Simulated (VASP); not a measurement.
A convergence study with VASP on EuO (rock salt): a few settings are varied, all else stays as given below, so the limit is that of these other settings.

```yaml
crystal:
  lattice:
    - [0.00000, 2.57000, 2.57000]
    - [2.57000, 0.00000, 2.57000]
    - [2.57000, 2.57000, 0.00000]
  atoms:
    - { symbol: Eu, position: [0.00000, 0.00000, 0.00000] }
    - { symbol: O, position: [0.50000, 0.50000, 0.50000] }
```

The numbers are results of PBE GGA, VASP's PBE PAW potentials (set 64) (plane waves; VASP), not measurements. The last row used: 700 eV cut-off, 16×16×16 Γ-centred mesh, second-order Methfessel-Paxton smearing of 0.40 eV, potentials Eu_2 O.

The 4f electrons are frozen in the core of the lanthanide potential, so 4f levels, which can set the real gap, and their magnetism are missing. Gaps are read on the run's mesh, which can miss a band edge. The pressure moves from -8.70 to -8.54 GPa between the two densest meshes while energy and gap stand still: take that shift as numerical scatter, and compare pressures between smearings only at one mesh.

```json
[
 {"setting": "ISMEAR = -1, SIGMA = 0.01, 5×5×5 mesh", "E (eV/atom)": "-6.5681", "pressure (GPa)": "-8.68", "gap on the mesh (eV)": "3.077", "irreducible k-points": "10"},
 {"setting": "ISMEAR = -1, SIGMA = 0.2, 5×5×5 mesh", "E (eV/atom)": "-6.5680", "pressure (GPa)": "-8.68", "gap on the mesh (eV)": "3.077", "irreducible k-points": "10"},
 {"setting": "ISMEAR = 0, SIGMA = 0.01, 5×5×5 mesh", "E (eV/atom)": "-6.5681", "pressure (GPa)": "-8.68", "gap on the mesh (eV)": "3.077", "irreducible k-points": "10"},
 {"setting": "ISMEAR = 0, SIGMA = 0.2, 5×5×5 mesh", "E (eV/atom)": "-6.5681", "pressure (GPa)": "-8.68", "gap on the mesh (eV)": "3.077", "irreducible k-points": "10"},
 {"setting": "ISMEAR = 1, SIGMA = 0.01, 5×5×5 mesh", "E (eV/atom)": "-6.5680", "pressure (GPa)": "-8.68", "gap on the mesh (eV)": "3.077", "irreducible k-points": "10"},
 {"setting": "ISMEAR = 1, SIGMA = 0.2, 5×5×5 mesh", "E (eV/atom)": "-6.5676", "pressure (GPa)": "-8.67", "gap on the mesh (eV)": "3.078", "irreducible k-points": "10"},
 {"setting": "ISMEAR = 2, SIGMA = 0.01, 5×5×5 mesh", "E (eV/atom)": "-6.5681", "pressure (GPa)": "-8.68", "gap on the mesh (eV)": "3.077", "irreducible k-points": "10"},
 {"setting": "ISMEAR = 2, SIGMA = 0.2, 5×5×5 mesh", "E (eV/atom)": "-6.5675", "pressure (GPa)": "-8.68", "gap on the mesh (eV)": "3.077", "irreducible k-points": "10"},
 {"setting": "ISMEAR = -1, SIGMA = 0.05, 10×10×10 mesh", "E (eV/atom)": "-6.5685", "pressure (GPa)": "-8.70", "gap on the mesh (eV)": "2.889", "irreducible k-points": "47"},
 {"setting": "ISMEAR = -1, SIGMA = 0.2, 10×10×10 mesh", "E (eV/atom)": "-6.5685", "pressure (GPa)": "-8.70", "gap on the mesh (eV)": "2.889", "irreducible k-points": "47"},
 {"setting": "ISMEAR = 0, SIGMA = 0.05, 10×10×10 mesh", "E (eV/atom)": "-6.5685", "pressure (GPa)": "-8.70", "gap on the mesh (eV)": "2.889", "irreducible k-points": "47"},
 {"setting": "ISMEAR = 0, SIGMA = 0.2, 10×10×10 mesh", "E (eV/atom)": "-6.5685", "pressure (GPa)": "-8.70", "gap on the mesh (eV)": "2.889", "irreducible k-points": "47"},
 {"setting": "ISMEAR = 1, SIGMA = 0.05, 10×10×10 mesh", "E (eV/atom)": "-6.5685", "pressure (GPa)": "-8.69", "gap on the mesh (eV)": "2.889", "irreducible k-points": "47"},
 {"setting": "ISMEAR = 1, SIGMA = 0.2, 10×10×10 mesh", "E (eV/atom)": "-6.5685", "pressure (GPa)": "-8.69", "gap on the mesh (eV)": "2.893", "irreducible k-points": "47"},
 {"setting": "ISMEAR = 2, SIGMA = 0.05, 10×10×10 mesh", "E (eV/atom)": "-6.5685", "pressure (GPa)": "-8.69", "gap on the mesh (eV)": "2.889", "irreducible k-points": "47"},
 {"setting": "ISMEAR = 2, SIGMA = 0.2, 10×10×10 mesh", "E (eV/atom)": "-6.5685", "pressure (GPa)": "-8.71", "gap on the mesh (eV)": "2.890", "irreducible k-points": "47"},
 {"setting": "ISMEAR = -1, SIGMA = 0.05, 16×16×16 mesh", "E (eV/atom)": "-6.5685", "pressure (GPa)": "-8.54", "gap on the mesh (eV)": "2.889", "irreducible k-points": "145"},
 {"setting": "ISMEAR = -1, SIGMA = 0.4, 16×16×16 mesh", "E (eV/atom)": "-6.5621", "pressure (GPa)": "-8.56", "gap on the mesh (eV)": "2.902", "irreducible k-points": "145"},
 {"setting": "ISMEAR = 0, SIGMA = 0.05, 16×16×16 mesh", "E (eV/atom)": "-6.5685", "pressure (GPa)": "-8.54", "gap on the mesh (eV)": "2.889", "irreducible k-points": "145"},
 {"setting": "ISMEAR = 0, SIGMA = 0.4, 16×16×16 mesh", "E (eV/atom)": "-6.5685", "pressure (GPa)": "-8.54", "gap on the mesh (eV)": "2.889", "irreducible k-points": "145"},
 {"setting": "ISMEAR = 1, SIGMA = 0.05, 16×16×16 mesh", "E (eV/atom)": "-6.5685", "pressure (GPa)": "-8.54", "gap on the mesh (eV)": "2.889", "irreducible k-points": "145"},
 {"setting": "ISMEAR = 1, SIGMA = 0.4, 16×16×16 mesh", "E (eV/atom)": "-6.5662", "pressure (GPa)": "-8.56", "gap on the mesh (eV)": "2.899", "irreducible k-points": "145"},
 {"setting": "ISMEAR = 2, SIGMA = 0.05, 16×16×16 mesh", "E (eV/atom)": "-6.5685", "pressure (GPa)": "-8.54", "gap on the mesh (eV)": "2.889", "irreducible k-points": "145"},
 {"setting": "ISMEAR = 2, SIGMA = 0.4, 16×16×16 mesh", "E (eV/atom)": "-6.5672", "pressure (GPa)": "-8.48", "gap on the mesh (eV)": "2.899", "irreducible k-points": "145"}
]
```

Left out are rungs that failed or repeat a setting and relaxations that didn't move; long series are thinned to 24 rows.

The compound is EuO in the rock salt structure. The cell was not relaxed at this level.
